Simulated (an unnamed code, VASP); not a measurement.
**Cross-check of Nb (Nb wire along [110], 33 atoms a period) between VASP and the unnamed code**

One calculation is typed for both programs; each brings its own data sets. How far apart do they land? Of the first pair: The structure shown is the start of the unnamed-code relaxation below; VASP solves that cell, so the two are compared at the walk's first step.

Calculated with the unnamed code; plane waves, with VASP 6.6.1 beside it; PBE.

### 1. Starting point

The cell holds 33 atoms: 33 Nb. Its edges and angles: a = 20.040 Å, b = 16.162 Å, c = 4.681 Å, α = 90.0°, β = 90.0°, γ = 90.0°. Vacuum lies along a and b. The structure's axis is c.

### 2. The unnamed code: relaxation, PBE

The unnamed code runs on its PAW soft_1 files.

The two programs are compared at the cell with which this relaxation starts, whose forces are those of its first step.

Contents of input.yaml:

```yaml
crystal:
  lattice:
    - [20.04, 0.0, 0.0]
    - [0.0, 16.162, 0.0]
    - [0.0, 0.0, 4.6810468915]
  atoms:
    - { symbol: Nb, position: [0.169660679, 0.500002901, 0.0] }
    - { symbol: Nb, position: [0.252245509, 0.64481935, 0.0] }
    - { symbol: Nb, position: [0.334830339, 0.500002901, 0.0] }
    - { symbol: Nb, position: [0.334830339, 0.789635799, 0.0] }
    - { symbol: Nb, position: [0.41741517, 0.64481935, 0.0] }
    - { symbol: Nb, position: [0.5, 0.500002901, 0.0] }
    - { symbol: Nb, position: [0.5, 0.789635799, 0.0] }
    - { symbol: Nb, position: [0.58258483, 0.64481935, 0.0] }
    - { symbol: Nb, position: [0.665169661, 0.500002901, 0.0] }
    - { symbol: Nb, position: [0.665169661, 0.789635799, 0.0] }
    - { symbol: Nb, position: [0.747754491, 0.64481935, 0.0] }
    - { symbol: Nb, position: [0.830339321, 0.500002901, 0.0] }
    - { symbol: Nb, position: [0.252245509, 0.500002901, 0.5] }
    - { symbol: Nb, position: [0.334830339, 0.355186453, 0.5] }
    - { symbol: Nb, position: [0.334830339, 0.64481935, 0.5] }
    - { symbol: Nb, position: [0.41741517, 0.210370004, 0.5] }
    - { symbol: Nb, position: [0.41741517, 0.500002901, 0.5] }
    - { symbol: Nb, position: [0.41741517, 0.789635799, 0.5] }
    - { symbol: Nb, position: [0.5, 0.355186453, 0.5] }
    - { symbol: Nb, position: [0.5, 0.64481935, 0.5] }
    - { symbol: Nb, position: [0.58258483, 0.210370004, 0.5] }
    - { symbol: Nb, position: [0.58258483, 0.500002901, 0.5] }
    - { symbol: Nb, position: [0.58258483, 0.789635799, 0.5] }
    - { symbol: Nb, position: [0.665169661, 0.355186453, 0.5] }
    - { symbol: Nb, position: [0.665169661, 0.64481935, 0.5] }
    - { symbol: Nb, position: [0.747754491, 0.500002901, 0.5] }
    - { symbol: Nb, position: [0.252245509, 0.355186453, 0.0] }
    - { symbol: Nb, position: [0.334830339, 0.210370004, 0.0] }
    - { symbol: Nb, position: [0.41741517, 0.355186453, 0.0] }
    - { symbol: Nb, position: [0.5, 0.210370004, 0.0] }
    - { symbol: Nb, position: [0.58258483, 0.355186453, 0.0] }
    - { symbol: Nb, position: [0.665169661, 0.210370004, 0.0] }
    - { symbol: Nb, position: [0.747754491, 0.355186453, 0.0] }
kpoints:
  mp_grid: { grid: [1, 1, 18] }
scf:
  occupations: { method: fermi_dirac, width: 0.05 }
hamiltonian:
  xc: pbe
  pseudopotentials: { kind: paw, paw: { folder: soft_1 } }
relax:
  cell: { fix: [a, b, alpha, beta, gamma] }
  max_steps: 45
  f_tol: 0.03
```

Run with:

```
$ dft run input.yaml --threads 4 --pin off --max-ram 16384MiB --backend cpu --events-out ev --progress --plain --runs-dir out
```

Numbers of over 12 decimals in the logs are rounded to 6 here.

The log of the run:

```text
Engine: dft, aarch64-unknown-linux-gnu
Pseudopotentials: kind: paw
Pseudopotential: Nb, paw, valence charge 13, recommended cutoff 420 eV (normal), soft_1/Nb.paw
Functional definition: PBE
  parameter kappa = 0.804
  parameter beta = 0.066725
  exchange = pbe_x(kappa = kappa, mu = beta*pi^2/3)
  correlation = pbe_c(beta = beta)
Crystal: 33 atoms, lattice volume = 1516.128 Å³
Basis set: ecut = 420 eV, 29591 PW (Γ), exchange–correlation on 270×240×64 points (8 copies of the dense FFT grid, shifted against one another)
Bands: 258, of which v1, the nominal top of the filled ones, is band 215 counted from 1 (214 counted from 0)
Symmetry: 8 space group operations
Space group: Pmmm (ITA 47), of the structure as read, at distance tolerance 1.1e-4 Å
k-points: 10 of 18
Non-local potential: Nb, projectors of the file, l = 0: 3, l = 1: 2, l = 2: 2, l = 3: 1
PAW form: soft (Blöchl's): semilocal exchange-correlation on the pseudo side does not see the compensation charge
PAW one-centre angular grid: Nb, 590 points (default); XC on 64 Gauss nodes
Initial density: superposition of atomic densities (neutral atoms: chi_scale 0, normalization atom)
Initial wavefunctions: pseudopotential atomic-orbital guess
Functional: x = pbe(κ = 0.804, μ = 0.219515), c = pbe(β = 0.066725)
SCF iter   1: F=—  HF=-150237.919196 eV  |F-HF|=—  |Δ(HF+E_count)|=         —  Δρ=6.15e-2  dr2=5.69e2  ethr=3.10e-3  ⟨swp⟩=11.8  Hψ=13072  notcnv=0  defer=18
preconditioner: auto → LDOS  [metal: Δε(μ)=0.019 eV  Ē_g=3.619 eV  σ=0.050 eV  W_gap=0.09  n_scr=290 (ndim 8)  ℏωp=12.2 eV  f_vac=0.458  D(μ)=42.12/eV (n_scr^D=298)  β→1.0]
SCF iter   2: F=—  HF=-150217.246626 eV  |F-HF|=—  |Δ(HF+E_count)|=    2.07e1  Δρ=6.05e-2  dr2=6.95e2  ethr=3.10e-3  ⟨swp⟩=9.0  Hψ=9140  notcnv=0  defer=140
SCF iter   3: F=—  HF=-150198.110311 eV  |F-HF|=—  |Δ(HF+E_count)|=    1.91e1  Δρ=1.69e-2  dr2=5.39e1  ethr=3.10e-3  ⟨swp⟩=6.4  Hψ=7613  notcnv=0  defer=62
SCF iter   4: F=—  HF=-150196.069548 eV  |F-HF|=—  |Δ(HF+E_count)|=    2.04e0  Δρ=5.60e-3  dr2=6.88e0  ethr=3.10e-3  ⟨swp⟩=3.2  Hψ=3407  notcnv=0  defer=102
SCF iter   5: F=—  HF=-150195.748873 eV  |F-HF|=—  |Δ(HF+E_count)|=   3.21e-1  Δρ=1.68e-3  dr2=1.97e-1  ethr=1.60e-3  ⟨swp⟩=3.6  Hψ=3334  notcnv=0  defer=102
SCF iter   6: F=—  HF=-150195.755621 eV  |F-HF|=—  |Δ(HF+E_count)|=   6.75e-3  Δρ=8.39e-4  dr2=3.61e-2  ethr=4.60e-5  ⟨swp⟩=4.3  Hψ=4137  notcnv=0  defer=92
SCF iter   7: F=—  HF=-150195.752739 eV  |F-HF|=—  |Δ(HF+E_count)|=   2.88e-3  Δρ=1.77e-4  dr2=7.73e-4  ethr=8.41e-6  ⟨swp⟩=2.9  Hψ=3862  notcnv=0  defer=76
SCF iter   8: F=—  HF=-150195.752938 eV  |F-HF|=—  |Δ(HF+E_count)|=   1.99e-4  Δρ=6.62e-5  dr2=1.96e-4  ethr=1.80e-7  ⟨swp⟩=3.7  Hψ=4753  notcnv=0  defer=75
SCF iter   9: F=—  HF=-150195.752983 eV  |F-HF|=—  |Δ(HF+E_count)|=   4.46e-5  Δρ=1.83e-5  dr2=1.41e-5  ethr=4.56e-8  ⟨swp⟩=2.2  Hψ=3349  notcnv=0  defer=74
SCF iter  10: F=—  HF=-150195.753948 eV  |F-HF|=—  |Δ(HF+E_count)|=   9.66e-4  Δρ=7.27e-6  dr2=2.15e-6  ethr=3.28e-9  ⟨swp⟩=3.0  Hψ=3573  notcnv=0  defer=74
SCF iter  11: F=—  HF=-150195.753948 eV  |F-HF|=—  |Δ(HF+E_count)|=   2.36e-7  Δρ=2.39e-6  dr2=2.92e-7  ethr=5.01e-10  ⟨swp⟩=2.1  Hψ=3376  notcnv=0  defer=74
SCF iter  12: F=-150195.753948 eV  HF=-150195.753948 eV  |F-HF|=1.62e-8  |Δ(HF+E_count)|=   3.70e-8  Δρ=8.65e-7  dr2=3.56e-8  ethr=2.33e-11  ⟨swp⟩=5.2  Hψ=7968  notcnv=0
SCF 1 converged in 12 iterations: F = -150195.753948 eV  dr2 = 3.56e-8
  greatest PAW one-centre occupation: 0.998 electrons in one spin orbital (limit 2), on the Nb atom at site 21 (counted from 0), in its partial waves of l = 0
relax step   1: F+E_penalty+E_count = -150195.75394847 eV  Δ(F+E_penalty+E_count) = +0.000e0 eV  max|allowed force component| = 2.868e0 eV/Å  Δτ_max = 0.0000 Å  P = -4.548 GPa  Ω = 1516.128 Å³  fix = [a, b, alpha, beta, gamma]  reactions: a -4.339, b -4.195 GPa  (12 SCF iters, dr2 threshold 1.00e-7 eV, accepted)
[...]
relax step   7: F+E_penalty+E_count = -150199.24585084 eV  Δ(F+E_penalty+E_count) = -2.453e-3 eV  max|allowed force component| = 1.562e-2 eV/Å  Δτ_max = 0.0125 Å  P = -0.037 GPa  Ω = 1457.116 Å³  energy of the carried Pulay correction = +3.049e-3 eV  fix = [a, b, alpha, beta, gamma]  reactions: a -0.003, b -0.148 GPa  (6 SCF iters, dr2 threshold 4.40e-7 eV, accepted)
[...]
relax step   8: F+E_penalty+E_count = -150199.24298769 eV  Δ(F+E_penalty+E_count) = +2.863e-3 eV  max|allowed force component| = 1.570e-2 eV/Å  Δτ_max = 0.0000 Å  P = -0.036 GPa  Ω = 1457.116 Å³  fix = [a, b, alpha, beta, gamma]  reactions: a -0.002, b -0.147 GPa  stress off target by 3.96e-2 GPa on what of the cell is left free  SCF on the basis re-selected at this cell (its energy is not comparable with the rows above)  (7 SCF iters)
basis re-selected at this cell: Δ(F+E_penalty+E_count) = +2.863e-3 eV, ΔP = +0.000 GPa vs the last step (what re-selecting the basis moved, of the pressure what is left beyond the Pulay correction that the steps carried, after the strain that the cell walked since its last selection, with what the two solves' SCF thresholds leave and, on support functions, any second-order correction that the steps lacked; it is no m [...]
SCF converged after 7 iterations
Free energy (F): -150199.242988 eV
Harris-Foulkes:  -150199.242988 eV  (|F-HF|=5.82e-11)
Internal energy: -150198.910824 eV  (E = F + TS)
E sigma→0 (E₀):  -150199.076906 eV
Entropy (-TS):   -0.332163 eV (-10.066 meV/atom)
Fermi energy:    5.304017 eV
--- Per-component energies (eV) ---
  E_band       = -7613.236449
  E_kinetic    = 12313.879825
  E_local      = -247443.878274  (includes V_loc(G=0)·N_el)
  E_nonlocal   = 3173.209544
  E_hartree    = 117419.924934
  E_xc         = -5447.923368
  E_vxc        = -6592.760223  (∫ρ·V_xc dr)
  E_paw        = -101724.494586  (= ΣΔE_a)
  E_vpaw       = -3903.538029  (= ΣTr[D̂ρ^β])
  E_aug_tail   = 0.001437  (compensation charges beyond the density's cutoff)
  E_ewald      = 71510.369664
  E_smearing   = -0.332163  (= −TS)
  E_closure    = -0.000000  (closes the sum)
  Σ components = -150199.242988   (vs F -150199.242988, Δ=0.00e0)
--- Forces (eV/Å), atoms counted from 1 ---
  atom   1  Nb    -0.00704523     0.00000000     0.00000000
  atom   2  Nb     0.00698609    -0.01251292     0.00000000
  atom   3  Nb     0.00514500     0.00000000     0.00000000
  atom   4  Nb     0.00357926    -0.01265583     0.00000000
  atom   5  Nb     0.00332863     0.01040526     0.00000000
  atom   6  Nb     0.00000000     0.00000000     0.00000000
  atom   7  Nb     0.00000000    -0.00849834     0.00000000
  atom   8  Nb    -0.00332863     0.01040526     0.00000000
  atom   9  Nb    -0.00514500     0.00000000     0.00000000
  atom  10  Nb    -0.00357926    -0.01265583     0.00000000
  atom  11  Nb    -0.00698609    -0.01251292     0.00000000
  atom  12  Nb     0.00704523     0.00000000     0.00000000
  atom  13  Nb     0.00736212     0.00000000     0.00000000
  atom  14  Nb    -0.01569813     0.00131221     0.00000000
  atom  15  Nb    -0.01569813    -0.00131221     0.00000000
  atom  16  Nb     0.00297082     0.00074889     0.00000000
  atom  17  Nb    -0.00100283     0.00000000     0.00000000
  atom  18  Nb     0.00297082    -0.00074889     0.00000000
  atom  19  Nb    -0.00000000    -0.00433347     0.00000000
  atom  20  Nb     0.00000000     0.00433347     0.00000000
  atom  21  Nb    -0.00297082     0.00074889     0.00000000
  atom  22  Nb     0.00100283     0.00000000     0.00000000
  atom  23  Nb    -0.00297082    -0.00074889     0.00000000
  atom  24  Nb     0.01569813     0.00131221     0.00000000
  atom  25  Nb     0.01569813    -0.00131221     0.00000000
  atom  26  Nb    -0.00736212     0.00000000     0.00000000
  atom  27  Nb     0.00698609     0.01251292     0.00000000
  atom  28  Nb     0.00357926     0.01265583     0.00000000
  atom  29  Nb     0.00332863    -0.01040526     0.00000000
  atom  30  Nb     0.00000000     0.00849834     0.00000000
  atom  31  Nb    -0.00332863    -0.01040526     0.00000000
  atom  32  Nb    -0.00357926     0.01265583     0.00000000
  atom  33  Nb    -0.00698609     0.01251292     0.00000000
  max |Σ_I F_I| component: 5.20e-18 eV/Å
--- Stress (GPa, compression-positive) ---
       -0.001933       0.000000       0.000000
        0.000000      -0.146809       0.000000
        0.000000       0.000000       0.039592
  P = ⅓ Tr σ = -0.0364 GPa (-0.364 kbar)
--- Relaxed structure (7 steps of the walk, 6 accepted, 1 SCFs on fresh bases) ---
  F+E_penalty+E_count = -150199.24298769 eV   max|allowed force component| = 1.570e-2 eV/Å   (the final SCF, on the basis selected at the relaxed cell)
  cell:  # Å, volume = 1457.1155 Å³
    - [20.04, 0.0, 0.0]
    - [0.0, 16.162, 0.0]
    - [0.0, 0.0, 4.498846]
  atoms:
    - { symbol: Nb, position: [0.181996, 0.5, 0.0] }
    - { symbol: Nb, position: [0.250342, 0.634642, 0.0] }
    - { symbol: Nb, position: [0.333297, 0.5, 0.0] }
    - { symbol: Nb, position: [0.341883, 0.777487, 0.0] }
    - { symbol: Nb, position: [0.416156, 0.643664, 0.0] }
    - { symbol: Nb, position: [0.5, 0.5, 0.0] }
    - { symbol: Nb, position: [0.5, 0.789504, 0.0] }
    - { symbol: Nb, position: [0.583844, 0.643664, 0.0] }
    - { symbol: Nb, position: [0.666703, 0.5, 0.0] }
    - { symbol: Nb, position: [0.658117, 0.777487, 0.0] }
    - { symbol: Nb, position: [0.749658, 0.634642, 0.0] }
    - { symbol: Nb, position: [0.818004, 0.5, 0.0] }
    - { symbol: Nb, position: [0.253798, 0.5, 0.500000] }
    - { symbol: Nb, position: [0.334354, 0.351279, 0.500000] }
    - { symbol: Nb, position: [0.334354, 0.648721, 0.500000] }
    - { symbol: Nb, position: [0.418749, 0.211654, 0.500000] }
    - { symbol: Nb, position: [0.416983, 0.5, 0.500000] }
    - { symbol: Nb, position: [0.418749, 0.788346, 0.500000] }
    - { symbol: Nb, position: [0.5, 0.353491, 0.500000] }
    - { symbol: Nb, position: [0.5, 0.646509, 0.500000] }
    - { symbol: Nb, position: [0.581251, 0.211654, 0.500000] }
    - { symbol: Nb, position: [0.583017, 0.5, 0.500000] }
    - { symbol: Nb, position: [0.581251, 0.788346, 0.500000] }
    - { symbol: Nb, position: [0.665646, 0.351279, 0.500000] }
    - { symbol: Nb, position: [0.665646, 0.648721, 0.500000] }
    - { symbol: Nb, position: [0.746202, 0.5, 0.500000] }
    - { symbol: Nb, position: [0.250342, 0.365358, 0.0] }
    - { symbol: Nb, position: [0.341883, 0.222513, 0.0] }
    - { symbol: Nb, position: [0.416156, 0.356336, 0.0] }
    - { symbol: Nb, position: [0.5, 0.210496, 0.0] }
    - { symbol: Nb, position: [0.583844, 0.356336, 0.0] }
    - { symbol: Nb, position: [0.658117, 0.222513, 0.0] }
    - { symbol: Nb, position: [0.749658, 0.365358, 0.0] }
```

Wall time 14 min (4 threads of Arm Neoverse V1, shared host); peak memory 8.4 GiB.

### 3. VASP: single point, PBE, start cell, pair 1

The same cell, functional, mesh and smearing now go to VASP, with its own data sets.

Lines of VASP's logs that name or quote its potential files are left out.

Contents of INCAR:

```
SYSTEM = Nb
PREC = Accurate
ENCUT = 400
EDIFF = 1E-06
NELM = 120
ISMEAR = -1
SIGMA = 0.05
LREAL = Auto
ALGO = Normal
GGA = PE
NBANDS = 248
LASPH = .TRUE.
LORBIT = 11
LWAVE = .FALSE.
LCHARG = .FALSE.
ISIF = 2
GGA_COMPAT = .FALSE.
KPAR = 4
```

Contents of POSCAR:

```
Nb
1.0
   20.0400000000      0.0000000000      0.0000000000
    0.0000000000     16.1620000000      0.0000000000
    0.0000000000      0.0000000000      4.6810470000
Nb
33
Direct
    0.1696606786      0.5000000000      0.0000000000
    0.2522455090      0.6448164212      0.0000000000
    0.3348303393      0.5000000000      0.0000000000
    0.3348303393      0.7896329043      0.0000000000
    0.4174151697      0.6448164212      0.0000000000
    0.5000000000      0.5000000000      0.0000000000
    0.5000000000      0.7896329043      0.0000000000
    0.5825848303      0.6448164212      0.0000000000
    0.6651696607      0.5000000000      0.0000000000
    0.6651696607      0.7896329043      0.0000000000
    0.7477544910      0.6448164212      0.0000000000
    0.8303393214      0.5000000000      0.0000000000
    0.2522455090      0.5000000000      0.4999998932
    0.3348303393      0.3551835788      0.4999998932
    0.3348303393      0.6448164212      0.4999998932
    0.4174151697      0.2103670957      0.4999998932
    0.4174151697      0.5000000000      0.4999998932
    0.4174151697      0.7896329043      0.4999998932
    0.5000000000      0.3551835788      0.4999998932
    0.5000000000      0.6448164212      0.4999998932
    0.5825848303      0.2103670957      0.4999998932
    0.5825848303      0.5000000000      0.4999998932
    0.5825848303      0.7896329043      0.4999998932
    0.6651696607      0.3551835788      0.4999998932
    0.6651696607      0.6448164212      0.4999998932
    0.7477544910      0.5000000000      0.4999998932
    0.2522455090      0.3551835788      0.0000000000
    0.3348303393      0.2103670957      0.0000000000
    0.4174151697      0.3551835788      0.0000000000
    0.5000000000      0.2103670957      0.0000000000
    0.5825848303      0.3551835788      0.0000000000
    0.6651696607      0.2103670957      0.0000000000
    0.7477544910      0.3551835788      0.0000000000
```

Contents of KPOINTS:

```
Automatic mesh
0
Gamma
1 1 18
0 0 0
```

Potentials, in the order of the species: Nb_sv (PBE family, release 64).

Run with:

```
$ mpirun -np 4 vasp_std
```

The log of the run:

```text
[banner, memory and clock lines left out]
running    4 mpi-ranks, on    1 nodes
[...]
LDA part: xc-table for (Slater+PW92), standard interpolation
 POSCAR, INCAR and KPOINTS ok, starting setup
[...]
entering main loop
       N       E                     dE             d eps       ncg     rms          rms(c)
DAV:   1     0.436230118035E+04    0.43623E+04   -0.21607E+05  6328   0.134E+03
DAV:   2     0.179479289892E+03   -0.41828E+04   -0.40822E+04  5728   0.548E+02
DAV:   3    -0.280341074262E+03   -0.45982E+03   -0.44544E+03  7776   0.113E+02
DAV:   4    -0.341591919029E+03   -0.61251E+02   -0.59649E+02  9160   0.383E+01
[...]
DAV:  33    -0.306377482220E+03   -0.29280E-05   -0.42638E-07  3240   0.183E-03    0.117E-03
DAV:  34    -0.306377486473E+03   -0.42530E-05   -0.83557E-07  3400   0.207E-03    0.126E-03
DAV:  35    -0.306377487041E+03   -0.56734E-06   -0.31242E-07  3200   0.189E-03
   1 F= -.30637749E+03 E0= -.30618459E+03  d E =-.385802E+00
```

From OUTCAR (step 3):

```text
  Total      -44.4018935    -43.0741922    -51.6971389      0.0000000      0.0000000      0.0000000
  in kB      -46.9219716    -45.5189151    -54.6312666      0.0000000      0.0000000      0.0000000
  external PRESSURE =     -49.0240511 kB  Pullay stress =       0.0000000 kB

 POSITION                                       TOTAL-FORCE (eV/Angst)
 -----------------------------------------------------------------------------------
      3.40000      8.08100      0.00000         2.873636      0.000000      0.000000
      5.05500     10.42152      0.00000         0.373151     -1.136331      0.000000
      6.71000      8.08100      0.00000        -1.068207      0.000000      0.000000
      6.71000     12.76205      0.00000         1.221479     -1.577117      0.000000
      8.36500     10.42152      0.00000        -0.784395      0.442591      0.000000
     10.02000      8.08100      0.00000         0.000000      0.000000      0.000000
     10.02000     12.76205      0.00000         0.000000     -0.230865      0.000000
     11.67500     10.42152      0.00000         0.784395      0.442591      0.000000
     13.33000      8.08100      0.00000         1.068207      0.000000      0.000000
     13.33000     12.76205      0.00000        -1.221479     -1.577117      0.000000
     14.98500     10.42152      0.00000        -0.373151     -1.136331      0.000000
     16.64000      8.08100      0.00000        -2.873636      0.000000      0.000000
      5.05500      8.08100      2.34052        -0.551349      0.000000      0.000000
      6.71000      5.74048      2.34052        -0.020515     -0.916154      0.000000
[...]
-----------------------------------------------------------------------------------
    total drift:                                0.000000      0.000000      0.012601

  FREE ENERGIE OF THE ION-ELECTRON SYSTEM (eV)
  ---------------------------------------------------
  free  energy   TOTEN  =      -306.3774870406 eV

  energy  without entropy=     -305.9916854451  energy(sigma->0) =     -306.18458624

[... 3 further parts left out ...]
[key lines of the parts left out:]
E-fermi :   2.4433
```

This run has no spin polarisation. Its electron count is odd, so without a moment it is a metal by construction.

### 4. Differences

Known differences besides the potentials themselves: the cutoff is 420 eV in the unnamed code and 400 eV in VASP (PREC = Accurate, projectors in real space). Total energies have different zeros and are not compared.

Forces on 9 of the 33 atoms, those with the largest forces and the largest differences (eV/Å; atoms numbered as in POSCAR):

```
atom        unnamed x, y, z           VASP x, y, z
 Nb1    2.868, 0.000, 0.000    2.874, 0.000, 0.000
 Nb2   0.367, -1.129, 0.000   0.373, -1.136, 0.000
 Nb4   1.218, -1.572, 0.000   1.221, -1.577, 0.000
Nb10  -1.218, -1.572, 0.000  -1.221, -1.577, 0.000
Nb11  -0.367, -1.129, 0.000  -0.373, -1.136, 0.000
Nb12   -2.868, 0.000, 0.000   -2.874, 0.000, 0.000
Nb27    0.367, 1.129, 0.000    0.373, 1.136, 0.000
Nb28    1.218, 1.572, 0.000    1.221, 1.577, 0.000
Nb32   -1.218, 1.572, 0.000   -1.221, 1.577, 0.000
```

The forces differ by 3.4 meV/Å r.m.s., which is 0.5 % of the r.m.s. force of 0.711 eV/Å (both taken over all components).

### 5. The unnamed code: relaxation, PBE

This run makes the geometry at which the two programs are then compared. The cell compared in this pair holds 1457.12 Å³, against 1516.13 Å³ for the pair before.

The structure compared here is the end of the unnamed-code relaxation.

This is the run of step 2 again, met here at its other cell.

[end of part 1 of 2]

[Lines on the potential files, build, host, timing and source positions are cut from VASP's logs without a mark.]

[Logs are printed without paths, hosts, clocks, repeated set-up lines and the standing remarks that a program may print on its own settings, such as how far it seeks lower states.]

[Hosts, paths, dates, database ids (printed as entryN), source tags and the programs' standing remarks are cut or masked in the printed files.]

[VASP runs that did not converge can be left out without a line of their own.]
